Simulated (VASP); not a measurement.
# HfZnO3 (Pm-3m) in VASP: notebook, part 2 of 3

VASP 6.6.1.

### Step 3. Single point, PBEsol

File INCAR:

```
PREC = Accurate ; ENCUT = 520
EDIFF = 1E-6 ; ISMEAR = -1
SIGMA = 0.15 ; LREAL = False
LASPH = True ; NELM = 100
ALGO = Normal ; ISIF = 2
LWAVE = False ; LCHARG = False
GGA = PS ; NBANDS = 28
```

File KPOINTS:

```
regular mesh
0
Gamma
  10 10 10
```

File POSCAR:

```
HfZnO3
1.0
    4.0484332706      0.0000000000      0.0000000000
    0.0000000000      4.0484332706      0.0000000000
    0.0000000000      0.0000000000      4.0484332706
Hf Zn O
1 1 3
Direct
    0.5000000000      0.5000000000      0.5000000000
    0.0000000000      0.0000000000      0.0000000000
    0.5000000000      0.5000000000      0.0000000000
    0.0000000000      0.5000000000      0.5000000000
    0.5000000000      0.0000000000      0.5000000000
```

Potentials or basis: VASP PAW PBE potentials, release 64 (Hf_pv, Zn, O).

Launch:

```sh
$ cat potpaw_PBE.64/Hf_pv/POTCAR potpaw_PBE.64/Zn/POTCAR potpaw_PBE.64/O/POTCAR > POTCAR
$ mpirun -np 1 vasp_std > vasp.out
```

OUTCAR:

```text
PREC = Accurate
   ENCUT = 520
   EDIFF = 1E-6
   ISMEAR = -1
   LREAL = False
   LASPH = True
   NELM = 100
   ISIF = 2
   GGA = PS

 ion  position               nearest neighbor table
   1  0.500  0.500  0.500-   3 2.02   4 2.02   5 2.02   3 2.02   5 2.02   4 2.02
   2  0.000  0.000  0.000-
   3  0.500  0.500  0.000-   1 2.02   1 2.02
   4  0.000  0.500  0.500-   1 2.02   1 2.02
   5  0.500  0.000  0.500-   1 2.02   1 2.02

  LATTYP: Found a simple cubic cell.
 ALAT       =     4.0484332706

  Lattice vectors:

 A1 = (   4.0484332706,   0.0000000000,   0.0000000000)
 A2 = (   0.0000000000,   4.0484332706,   0.0000000000)
 A3 = (   0.0000000000,   0.0000000000,   4.0484332706)

Analysis of symmetry for initial positions (statically):
=====================================================================
 Subroutine PRICEL returns:
 Original cell was already a primitive cell.

 Routine SETGRP: Setting up the symmetry group for a
 simple cubic supercell.

 Subroutine GETGRP returns: Found 48 space group operations
 (whereof 48 operations were pure point group operations)
 out of a pool of 48 trial point group operations.

The static configuration has the point symmetry O_h .

Analysis of symmetry for dynamics (positions and initial velocities):
=====================================================================
 Subroutine PRICEL returns:
 Original cell was already a primitive cell.

 Routine SETGRP: Setting up the symmetry group for a
 simple cubic supercell.

 Subroutine GETGRP returns: Found 48 space group operations
 (whereof 48 operations were pure point group operations)
 out of a pool of 48 trial point group operations.

The dynamic configuration has the point symmetry O_h .

 Subroutine INISYM returns: Found 48 space group operations
 (whereof 48 operations are pure point group operations),
 and found     1 'primitive' translations

----------------------------------------------------------------------------------------

                                     Primitive cell

  volume of cell :      66.3531

  direct lattice vectors                    reciprocal lattice vectors
     4.048433271  0.000000000  0.000000000     0.247009135  0.000000000  0.000000000
     0.000000000  4.048433271  0.000000000     0.000000000  0.247009135  0.000000000
     0.000000000  0.000000000  4.048433271     0.000000000  0.000000000  0.247009135

  length of vectors
     4.048433271  4.048433271  4.048433271     0.247009135  0.247009135  0.247009135

  position of ions in fractional coordinates (direct lattice)
     0.500000000  0.500000000  0.500000000
     0.000000000  0.000000000  0.000000000
     0.500000000  0.500000000  0.000000000
     0.000000000  0.500000000  0.500000000
     0.500000000  0.000000000  0.500000000

  ion indices of the primitive-cell ions
   primitive index   ion index
                 1           1
                 2           2
                 3           3
                 4           4
                 5           5

----------------------------------------------------------------------------------------

 KPOINTS: regular mesh

Automatic generation of k-mesh.
 Grid dimensions read from file:
 generate k-points for:   10   10   10

 Generating k-lattice:

  Cartesian coordinates                     Fractional coordinates (reciprocal lattice)
     0.024700913  0.000000000  0.000000000     0.100000000  0.000000000  0.000000000
     0.000000000  0.024700913  0.000000000     0.000000000  0.100000000  0.000000000
     0.000000000  0.000000000  0.024700913     0.000000000  0.000000000  0.100000000

  Length of vectors
     0.024700913  0.024700913  0.024700913

  Shift w.r.t. Gamma in fractional coordinates (k-lattice)
     0.000000000  0.000000000  0.000000000

 Subroutine IBZKPT returns following result:
 ===========================================

 Found     56 irreducible k-points:

 Following reciprocal coordinates:
            Coordinates               Weight
  0.000000  0.000000  0.000000      1.000000
  0.100000  0.000000  0.000000      6.000000
  0.200000  0.000000  0.000000      6.000000
  0.300000  0.000000  0.000000      6.000000
  0.400000  0.000000  0.000000      6.000000
  0.500000  0.000000  0.000000      3.000000
[... 16 lines left out ...]
  0.200000  0.100000  0.100000     24.000000
  0.300000  0.100000  0.100000     24.000000
 [... further k-points ...]
   k-points           NKPTS =     56   k-points in BZ     NKDIM =     56   number of bands    NBANDS=     28
   number of dos      NEDOS =    301   number of ions     NIONS =      5
   total plane-waves  NPLWV =  27000
   dimension x,y,z NGX =    30 NGY =   30 NGZ =   30
   dimension x,y,z NGXF=    60 NGYF=   60 NGZF=   60
   ions per type =               1   1   3
   NGX,Y,Z   is equivalent  to a cutoff of  12.32, 12.32, 12.32 a.u.
   NGXF,Y,Z  is equivalent  to a cutoff of  24.64, 24.64, 24.64 a.u.
 SYSTEM =  unknown system
   PREC   = accura    normal or accurate (medium, high low for compatibility)
   ISTART =      0    job   : 0-new  1-cont  2-samecut
   ICHARG =      2    charge: 1-file 2-atom 10-const
   ISPIN  =      1    spin polarized calculation?
   LNONCOLLINEAR =      F non collinear calculations
   LSORBIT =      F    spin-orbit coupling
   LASPH  =      T    aspherical Exc in radial PAW
   ENCUT  =  520.0 eV  38.22 Ry    6.18 a.u.   7.53  7.53  7.53*2*pi/ulx,y,z
   NELM   =    100;   NELMIN=  2; NELMDL= -5     # of ELM steps
   EDIFF  = 0.1E-05   stopping-criterion for ELM
   LREAL  =      F    real-space projection
[... 7 lines left out ...]
   TEBEG  =    0.0;   TEEND  =   0.0 temperature during run
   PSTRESS=    0.0 pullay stress
   NELECT =      40.0000    total number of electrons
   NUPDOWN=      -1.0000    fix difference up-down
   EMIN   =  10.00;   EMAX   =-10.00  energy-range for DOS
   EFERMI =   0.00;   METHOD = LEGACY
   ISMEAR =    -1;   SIGMA  =   0.15  broadening in eV -4-tet -1-fermi 0-gaus
   EFERMI_NEDOS =   21; number of points for ismear=-14 and -15
   IALGO  =     38    algorithm
   IMIX   =      4    mixing-type and parameters
     AMIX     =   0.40;   BMIX     =  1.00
     AMIX_MAG =   1.60;   BMIX_MAG =  1.00
  volume/ion in A,a.u.               =      13.27        89.55
  Fermi-wavevector in a.u.,A,eV,Ry     =   1.382954  2.613405 26.021996  1.912563
  Thomas-Fermi vector in A             =   2.507597
   LORBIT       =      0    0 simple, 1 ext, 2 COOP (PROOUT), +10 PAW based schemes
   GGA     = PS    functional components
   LHFCALC =     F    Hartree Fock is set to
   AEXX    =    0.0000 exact exchange contribution
   IVDW    =     0    specifies the selected vdW correction
   LEPSILON=     F    determine dielectric tensor
   LRPA    =     F    only Hartree local field effects (RPA)
 non-spin polarized calculation
  energy-cutoff  :      520.00
  volume of cell :       66.35
 maximum number of plane-waves:      1808
   NGX = 15   NGY = 15   NGZ = 15

 number of electron      40.0000001 magnetization

 Free energy of the ion-electron system (eV)
  ---------------------------------------------------
  ext. energy  EPLUGINS =         0.00000000
  ---------------------------------------------------
  free energy    TOTEN  =       -37.85977305 eV

  energy without entropy =      -37.77903154  energy(sigma->0) =      -37.81940230

 E-fermi :   1.5202     XC(G=0): -10.9131

 val. band max:        1.4027246401   @ k =   0.1000   0.1000   0.1000
 cond. band min:       1.5352651391   @ k =   0.4000   0.4000   0.4000
 fundamental gap:      0.1325404990
 Fermi energy:         1.5201564880

 k-point     1 :       0.0000    0.0000    0.0000
  band No.  band energies     occupation
      1     -27.0571      2.00000
      2     -27.0571      2.00000
      3     -27.0571      2.00000
      4     -15.8340      2.00000
      5     -15.0456      2.00000
      6     -15.0456      2.00000
[... 20 lines left out ...]
     27      10.0542      0.00000
     28      10.5468      0.00000
[... 683 lines left out ...]
 k-point    24 :       0.3000    0.1000    0.1000
  band No.  band energies     occupation
      1     -27.1860      2.00000
      2     -27.0722      2.00000
      3     -27.0717      2.00000
      4     -15.4686      2.00000
      5     -14.9414      2.00000
      6     -14.4759      2.00000
[... 20 lines left out ...]
     27       9.5816      0.00000
     28      11.3149      0.00000

 [... further k-points ...]

------------------------ aborting loop because EDIFF is reached ----------------------------------------

  FORCE on cell =-STRESS in cart. coord.  units (eV):
  Direction    XX          YY          ZZ          XY          YZ          ZX
  --------------------------------------------------------------------------------------
  -------------------------------------------------------------------------------------
  Total       -0.6303632     -0.6303632     -0.6303632      0.0000000      0.0000000      0.0000000
  in kB      -15.2209045    -15.2209045    -15.2209045      0.0000000      0.0000000      0.0000000
  external PRESSURE =     -15.2209045 kB  Pullay stress =       0.0000000 kB

 VOLUME and BASIS-vectors are now :
 -----------------------------------------------------------------------------
  energy-cutoff  :      520.00
  volume of cell :       66.35
      direct lattice vectors                 reciprocal lattice vectors
     4.048433271  0.000000000  0.000000000     0.247009135  0.000000000  0.000000000
     0.000000000  4.048433271  0.000000000     0.000000000  0.247009135  0.000000000
     0.000000000  0.000000000  4.048433271     0.000000000  0.000000000  0.247009135

 POSITION                                       TOTAL-FORCE (eV/Angst)
 -----------------------------------------------------------------------------------
      2.02422      2.02422      2.02422         0.000000      0.000000      0.000000
      0.00000      0.00000      0.00000         0.000000      0.000000      0.000000
      2.02422      2.02422      0.00000         0.000000      0.000000      0.000000
      0.00000      2.02422      2.02422         0.000000      0.000000      0.000000
      2.02422      0.00000      2.02422         0.000000      0.000000      0.000000
 -----------------------------------------------------------------------------------
    total drift:                                0.000000      0.000000     -0.000000

  FREE ENERGIE OF THE ION-ELECTRON SYSTEM (eV)
  ---------------------------------------------------
  free  energy   TOTEN  =       -37.8597730545 eV

  energy  without entropy=      -37.7790315412  energy(sigma->0) =      -37.81940230
```

stdout:

```text
POSCAR found type information on POSCAR HfZnO
 POSCAR found :  3 types and       5 ions
 scaLAPACK will be used
 -----------------------------------------------------------------------------
|                                                                             |
|                                                                             |
|     You enforced a specific xc type in the INCAR file but a different       |
|     I HOPE YOU KNOW WHAT YOU ARE DOING!                                     |
|                                                                             |
 -----------------------------------------------------------------------------

 LDA part: xc-table for (Slater+PW92), standard interpolation
 POSCAR, INCAR and KPOINTS ok, starting setup
 FFT: planning ... GRIDC
 FFT: planning ... GRID_SOFT
 FFT: planning ... GRID
 WAVECAR not read
 entering main loop
```

Wall time 46 s (1 thread of Intel Xeon Platinum 8488C (Sapphire Rapids), shared host); peak memory 0.24 GiB.

What came out:

- Free energy: -37.8598 eV
- Pressure: -1.5 GPa
- Band gap on the k mesh: zero (bands 20 and 21 overlap by 0.42 eV)

Caveat: the PAW data sets were made with another functional, which shifts forces and pressure a little; spin-orbit coupling is left out, which moves the levels of the heavy elements.

[end of part 2 of 3]

The gap in the log of VASP goes by the Fermi energy; the results here count the filled bands.